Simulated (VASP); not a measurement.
Here is the system:

```
CELL_PARAMETERS angstrom
      4.20983     0.00000     0.00000
     -2.10491     3.64582     0.00000
      0.00000     0.00000     6.84826
ATOMIC_POSITIONS crystal
  Mg 0.00000 0.00000 0.00000
  Mg 0.00000 0.00000 0.50000
  Te 0.33333 0.66667 0.25000
  Te 0.66667 0.33333 0.75000
```

Method: r2SCAN meta-GGA, VASP's PBE PAW potentials (set 64) (plane waves; VASP 6.6.1). Settings: 400 eV cut-off, 7×7×4 Γ-centred mesh, tetrahedra with Blöchl corrections, potentials Mg Te.

Unless said otherwise, spin-orbit coupling is left out, though it shifts the bands of the heavy elements here.

Give the energies of bands 3 to 11 at the high-symmetry points, in eV from the valence-band maximum.

```csv
band,Γ,M,K,A,L,H
3,-4.95,-4.70,-4.67,-2.96,-4.66,-3.98
4,-0.61,-3.65,-2.89,-2.96,-4.66,-3.98
5,-0.61,-2.96,-2.86,-0.38,-1.52,-3.69
6,-0.16,-1.94,-2.86,-0.38,-1.52,-3.69
7,-0.16,-1.88,-2.23,-0.38,-1.39,-0.74
8,0.00,-0.62,-2.23,-0.38,-1.39,-0.74
9,2.69,2.73,1.35,3.59,2.66,3.94
10,3.53,2.90,6.31,3.59,2.66,3.94
11,5.63,3.85,6.65,5.49,4.08,3.98
```

The gap is indirect, 1.35 eV, from the valence maximum at Γ to the conduction minimum at K.

The structure was generated: MgTe was put into the NiAs type (P6_3/mmc), which need not be its known phase. It was relaxed first, which changed the volume by +7 %.
